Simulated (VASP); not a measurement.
Calculation: PBE GGA, VASP's PBE PAW potentials (set 64) (plane waves; VASP).

The input files of a VASP run:

POSCAR:
```
Cu, (111) planes slid
1
    2.5526550000     0.0000000000     0.0000000000
   -1.2763280000     2.2106640000     0.0000000000
   -1.2763280000    -0.7368880000    18.7581100000
Cu
9
Direct
  0.0000670000   0.0000330000   0.0001000000
  0.7408070000   0.3704040000   0.1112110000
  0.4815480000   0.7407740000   0.2223220000
  0.2222890000   0.1111440000   0.3334330000
  0.9630300000   0.4815150000   0.4445440000
  0.7037700000   0.8518850000   0.5556560000
  0.4445110000   0.2222560000   0.6667670000
  1.1852520000   0.5926260000   0.7778780000
  0.9259930000   0.9629960000   0.8889890000
```

File KPOINTS:
```
K-points
0
G
14 14 2
0 0 0
```

INCAR:
```
SYSTEM = Cu, (111) planes slid
PREC = Normal
ENCUT = 400
EDIFF = 1E-5
NELM = 100
ALGO = Normal
LREAL = Auto
LASPH = .TRUE.
ISMEAR = 1
SIGMA = 0.1
GGA = PE
LMAXMIX = 4
LWAVE = .TRUE.
LCHARG = .FALSE.
NELMIN = 4
SYMPREC = 1E-4
IBRION = 2
ISIF = 2
NSW = 40
EDIFFG = -0.03
```

POTCAR, in this order: Cu (PBE.64 set). Program: vasp_std.

Output of the run:

### OSZICAR
```
...
DAV:   2    -0.331507168092E+02   -0.10793E-01   -0.11585E-01 17989   0.260E+00    0.171E-01
DAV:   3    -0.331504932213E+02    0.22359E-03   -0.25786E-03 15894   0.847E-01    0.138E-01
DAV:   4    -0.331504515879E+02    0.41633E-04   -0.13635E-03 14385   0.133E+00    0.119E-01
DAV:   5    -0.331502261902E+02    0.22540E-03   -0.12810E-03 23762   0.116E+00    0.832E-02
DAV:   6    -0.331501188069E+02    0.10738E-03   -0.71914E-04 24542   0.983E-01    0.278E-02
DAV:   7    -0.331501022929E+02    0.16514E-04   -0.15880E-04 17765   0.431E-01    0.161E-02
DAV:   8    -0.331501000308E+02    0.22621E-05   -0.33013E-05 10232   0.104E-01
   3 F= -.33150100E+02 E0= -.33150321E+02  d E =-.270756E+00
       N       E                     dE             d eps       ncg     rms          rms(c)
DAV:   1    -0.331500199945E+02    0.82298E-04   -0.56124E-02 12834   0.101E+00    0.159E-02
DAV:   2    -0.331501186791E+02   -0.98685E-04   -0.10371E-03 18793   0.320E-01    0.200E-02
DAV:   3    -0.331501190395E+02   -0.36048E-06   -0.58092E-05 12675   0.197E-01    0.158E-02
DAV:   4    -0.331501180822E+02    0.95731E-06   -0.13613E-05  6671   0.111E-01
   4 F= -.33150118E+02 E0= -.33150337E+02  d E =-.270774E+00
       N       E                     dE             d eps       ncg     rms          rms(c)
DAV:   1    -0.331584739093E+02   -0.83549E-02   -0.72790E+00 12771   0.119E+01    0.191E-01
DAV:   2    -0.331726667906E+02   -0.14193E-01   -0.14879E-01 19149   0.425E+00    0.268E-01
DAV:   3    -0.331721639704E+02    0.50282E-03   -0.11011E-02 15600   0.338E+00    0.174E-01
DAV:   4    -0.331719382189E+02    0.22575E-03   -0.26750E-03 16593   0.154E+00    0.150E-01
DAV:   5    -0.331717171845E+02    0.22103E-03   -0.10542E-03 18278   0.958E-01    0.119E-01
DAV:   6    -0.331714374439E+02    0.27974E-03   -0.13947E-03 22365   0.917E-01    0.221E-02
DAV:   7    -0.331714411618E+02   -0.37179E-05   -0.13913E-04 17157   0.338E-01    0.205E-02
DAV:   8    -0.331714382958E+02    0.28661E-05   -0.41805E-05 11284   0.197E-01
   5 F= -.33171438E+02 E0= -.33171642E+02  d E =-.213202E-01
       N       E                     dE             d eps       ncg     rms          rms(c)
DAV:   1    -0.331588780803E+02    0.12563E-01   -0.13892E+01 12790   0.166E+01    0.268E-01
DAV:   2    -0.331868831024E+02   -0.28005E-01   -0.29269E-01 19205   0.608E+00    0.380E-01
DAV:   3    -0.331857706560E+02    0.11124E-02   -0.22043E-02 15736   0.483E+00    0.240E-01
DAV:   4    -0.331853540743E+02    0.41658E-03   -0.55083E-03 16281   0.219E+00    0.207E-01
DAV:   5    -0.331849861528E+02    0.36792E-03   -0.20139E-03 17007   0.129E+00    0.169E-01
DAV:   6    -0.331844198532E+02    0.56630E-03   -0.28509E-03 21626   0.121E+00    0.327E-02
DAV:   7    -0.331844260479E+02   -0.61947E-05   -0.29537E-04 18126   0.527E-01    0.305E-02
DAV:   8    -0.331844180121E+02    0.80357E-05   -0.79422E-05 13174   0.284E-01
   6 F= -.33184418E+02 E0= -.33184578E+02  d E =-.342999E-01
       N       E                     dE             d eps       ncg     rms          rms(c)
DAV:   1    -0.331841019484E+02    0.32410E-03   -0.35636E-01 12785   0.261E+00    0.392E-02
DAV:   2    -0.331847459356E+02   -0.64399E-03   -0.66736E-03 19104   0.814E-01    0.498E-02
DAV:   3    -0.331847383051E+02    0.76305E-05   -0.39112E-04 15440   0.597E-01    0.362E-02
DAV:   4    -0.331847287756E+02    0.95294E-05   -0.10218E-04 12584   0.328E-01    0.311E-02
DAV:   5    -0.331847177295E+02    0.11046E-04   -0.47821E-05  8728   0.263E-01    0.270E-02
DAV:   6    -0.331847069852E+02    0.10744E-04   -0.89732E-05 17171   0.208E-01    0.776E-03
DAV:   7    -0.331847063611E+02    0.62415E-06   -0.73674E-06  6524   0.557E-02
   7 F= -.33184706E+02 E0= -.33184858E+02  d E =-.345883E-01
       N       E                     dE             d eps       ncg     rms          rms(c)
DAV:   1    -0.331845021218E+02    0.20486E-03   -0.54142E+00 12869   0.104E+01    0.151E-01
DAV:   2    -0.331945039827E+02   -0.10002E-01   -0.10349E-01 19176   0.339E+00    0.213E-01
DAV:   3    -0.331941785653E+02    0.32542E-03   -0.84388E-03 15831   0.283E+00    0.151E-01
DAV:   4    -0.331940299796E+02    0.14859E-03   -0.16246E-03 15637   0.114E+00    0.127E-01
DAV:   5    -0.331937706807E+02    0.25930E-03   -0.88020E-04 20003   0.714E-01    0.846E-02
DAV:   6    -0.331936261605E+02    0.14452E-03   -0.77291E-04 18663   0.919E-01    0.258E-02
DAV:   7    -0.331936311118E+02   -0.49513E-05   -0.20288E-04 17888   0.343E-01    0.152E-02
DAV:   8    -0.331936298234E+02    0.12884E-05   -0.30786E-05  9376   0.160E-01
   8 F= -.33193630E+02 E0= -.33193772E+02  d E =-.892346E-02
       N       E                     dE             d eps       ncg     rms          rms(c)
DAV:   1    -0.331853430217E+02    0.82881E-02   -0.77397E+00 12859   0.124E+01    0.185E-01
DAV:   2    -0.331998443890E+02   -0.14501E-01   -0.15007E-01 19219   0.419E+00    0.263E-01
DAV:   3    -0.331992867544E+02    0.55763E-03   -0.12845E-02 16087   0.354E+00    0.181E-01
DAV:   4    -0.331990679400E+02    0.21881E-03   -0.24911E-03 15410   0.140E+00    0.153E-01
DAV:   5    -0.331987434084E+02    0.32453E-03   -0.12158E-03 18307   0.866E-01    0.109E-01
DAV:   6    -0.331985033253E+02    0.24008E-03   -0.13681E-03 20810   0.109E+00    0.323E-02
DAV:   7    -0.331985068459E+02   -0.35206E-05   -0.25875E-04 18706   0.416E-01    0.191E-02
DAV:   8    -0.331985039980E+02    0.28479E-05   -0.43264E-05 11803   0.212E-01
   9 F= -.33198504E+02 E0= -.33198627E+02  d E =-.137976E-01
       N       E                     dE             d eps       ncg     rms          rms(c)
DAV:   1    -0.331980448569E+02    0.46199E-03   -0.40376E-01 12868   0.282E+00    0.401E-02
DAV:   2    -0.331987703637E+02   -0.72551E-03   -0.74320E-03 19139   0.868E-01    0.528E-02
DAV:   3    -0.331987568009E+02    0.13563E-04   -0.57651E-04 15728   0.723E-01    0.384E-02
DAV:   4    -0.331987461392E+02    0.10662E-04   -0.10652E-04 13221   0.300E-01    0.324E-02
DAV:   5    -0.331987228812E+02    0.23258E-04   -0.83833E-05 17093   0.174E-01    0.154E-02
DAV:   6    -0.331987204230E+02    0.24581E-05   -0.34003E-05  9740   0.217E-01
  10 F= -.33198720E+02 E0= -.33198838E+02  d E =-.140141E-01
       N       E                     dE             d eps       ncg     rms          rms(c)
DAV:   1    -0.331957511285E+02    0.29718E-02   -0.45476E+00 12933   0.948E+00    0.138E-01
DAV:   2    -0.332039292884E+02   -0.81782E-02   -0.84676E-02 19087   0.266E+00    0.180E-01
DAV:   3    -0.332037471238E+02    0.18216E-03   -0.45455E-03 15367   0.199E+00    0.141E-01
DAV:   4    -0.332036293932E+02    0.11773E-03   -0.14178E-03 14687   0.124E+00    0.117E-01
DAV:   5    -0.332034650394E+02    0.16435E-03   -0.62071E-04 23589   0.697E-01    0.977E-02
DAV:   6    -0.332032537191E+02    0.21132E-03   -0.68546E-04 23950   0.730E-01    0.267E-02
DAV:   7    -0.332032515002E+02    0.22189E-05   -0.13617E-04 16444   0.350E-01    0.162E-02
DAV:   8    -0.332032500400E+02    0.14602E-05   -0.34257E-05 10247   0.177E-01
  11 F= -.33203250E+02 E0= -.33203384E+02  d E =-.452962E-02
       N       E                     dE             d eps       ncg     rms          rms(c)
DAV:   1    -0.332006213745E+02    0.26301E-02   -0.24243E+00 12925   0.691E+00    0.988E-02
DAV:   2    -0.332049225614E+02   -0.43012E-02   -0.44437E-02 19088   0.194E+00    0.128E-01
DAV:   3    -0.332048408107E+02    0.81751E-04   -0.24149E-03 15285   0.144E+00    0.101E-01
DAV:   4    -0.332047809236E+02    0.59887E-04   -0.73068E-04 14773   0.882E-01    0.846E-02
DAV:   5    -0.332046931224E+02    0.87801E-04   -0.32937E-04 23715   0.523E-01    0.700E-02
DAV:   6    -0.332045861161E+02    0.10701E-03   -0.36169E-04 24123   0.537E-01    0.193E-02
DAV:   7    -0.332045844720E+02    0.16441E-05   -0.61394E-05 12706   0.244E-01
  12 F= -.33204584E+02 E0= -.33204729E+02  d E =-.586405E-02
```

OUTCAR:
```
------------------------ aborting loop because EDIFF is reached ----------------------------------------
  FORCE on cell =-STRESS in cart. coord.  units (eV):
  Direction    XX          YY          ZZ          XY          YZ          ZX
  --------------------------------------------------------------------------------------
  Total        1.8128959      1.8128957      3.9376446     -0.0000004      0.0000000     -0.0000001
  in kB       27.4397091     27.4397072     59.5995749     -0.0000062      0.0000000     -0.0000021
  external PRESSURE =      38.1596637 kB  Pullay stress =       0.0000000 kB
  volume of cell :      105.85
      direct lattice vectors                 reciprocal lattice vectors
     2.552655000  0.000000000  0.000000000     0.391748983  0.226176477  0.035540197
    -1.276328000  2.210664000  0.000000000     0.000000000  0.452352777  0.017770092
    -1.276328000 -0.736888000 18.758110000     0.000000000  0.000000000  0.053310275
 POSITION                                       TOTAL-FORCE (eV/Angst)
 -----------------------------------------------------------------------------------
      0.00000     -0.00000      0.14454        -0.000000      0.000000      0.014014
      1.27633      0.73689      2.19216         0.000000      0.000000     -0.023882
     -0.00000      1.47378      4.23653        -0.000000      0.000000      0.002973
      0.00000     -0.00000      6.28389        -0.000000      0.000000      0.029061
      1.27633      0.73689      8.33881         0.000000      0.000000      0.000000
     -0.00000      1.47378     10.39374         0.000000      0.000000     -0.029061
     -0.00000      0.00000     12.44110         0.000000     -0.000000     -0.002973
     -1.27633      0.73689     14.48547        -0.000000      0.000000      0.023882
      0.00000      1.47378     16.53308         0.000000     -0.000000     -0.014014
 -----------------------------------------------------------------------------------
    total drift:                               -0.000201      0.000205     -0.005548
  FREE ENERGIE OF THE ION-ELECTRON SYSTEM (eV)
  ---------------------------------------------------
  free  energy   TOTEN  =       -33.2045844720 eV

  energy  without entropy=      -33.2050172745  energy(sigma->0) =      -33.20472874

 reached required accuracy - stopping structural energy minimisation
```
(Selected blocks of OUTCAR.)

**CONTCAR**
```
Cu, (111) planes slid
   1.00000000000000
     2.5526550000000001    0.0000000000000000    0.0000000000000000
    -1.2763279999999999    2.2106640000000000    0.0000000000000000
    -1.2763279999999999   -0.7368880000000000   18.7581099999999985
  Cu
     9
Direct
     0.0051374692289417    0.0025682346144721    0.0077057038434139
     0.7445761602964476    0.3722885801482261    0.1168647404446738
     0.4839003328485744    0.7419501664242907    0.2258504992728650
     0.2233309548530363    0.1116649774265194    0.3349959322795485
     0.9630300000000034    0.4815150000000017    0.4445440000000005
     0.7027280451469659    0.8513640225734865    0.5540930677204501
     0.4421586671514207    0.2210798335757126    0.6632385007271334
     0.1814828397035474    0.5907414198517774    0.7722242595553246
     0.9209225307710580    0.9604607653855266    0.8813832961565917
```

### OUTCAR
```
 val. band max:        7.6158916798   @ k =   0.2143   0.0714  -0.0000

 cond. band min:       7.6233778500   @ k =   0.1429   0.5000  -0.0000


 Fermi energy:         7.6178673534

 k-point     1 :       0.0000    0.0000    0.0000
  band No.  band energies     occupation
      1      -1.8095      2.00000
      2      -1.4275      2.00000
      3      -1.1864      2.00000
      4      -0.1209      2.00000
      5       0.0906      2.00000
      6       1.5969      2.00000
      7       1.6809      2.00000
      8       2.4134      2.00000
      9       2.5458      2.00000
     10       3.9324      2.00000
     11       4.3832      2.00000
     12       4.3968      2.00000
     13       4.5149      2.00000
     14       4.5149      2.00000
     15       4.5210      2.00000
     16       4.5379      2.00000
     17       4.5379      2.00000
     18       4.5537      2.00000
     19       4.5613      2.00000
     20       4.5613      2.00000
     21       4.5973      2.00000
     22       4.5973      2.00000
     23       4.6068      2.00000
     24       4.6318      2.00000
     25       4.6318      2.00000
     26       4.6867      2.00000
     27       4.6867      2.00000
     28       4.6909      2.00000
     29       4.6910      2.00000
     30       4.7934      2.00000
     31       4.7935      2.00000
     32       4.8203      2.00000
     33       4.8784      2.00000
     34       4.8785      2.00000
     35       5.3590      2.00000
     36       5.3590      2.00000
     37       5.3693      2.00000
     38       5.3693      2.00000
     39       5.3793      2.00000
     40       5.3793      2.00000
     41       5.3956      2.00000
     42       5.3956      2.00000
     43       5.5804      2.00000
     44       5.5804      2.00000
     45       5.5866      2.00000
     46       5.5866      2.00000
     47       5.8791      2.00000
     48       5.8791      2.00000
     49       5.8851      2.00000
     50       5.8851      2.00000
     51       6.0278      2.00000
...
```

The cell is a supercell, built from Cu (fcc). Its (111) planes are slid so that, across the cell boundary, atoms sit directly on top of one another. This stacking is unstable: symmetry keeps the planes from sliding back, so the atoms relax only along the plane normal, with the cell held fixed.
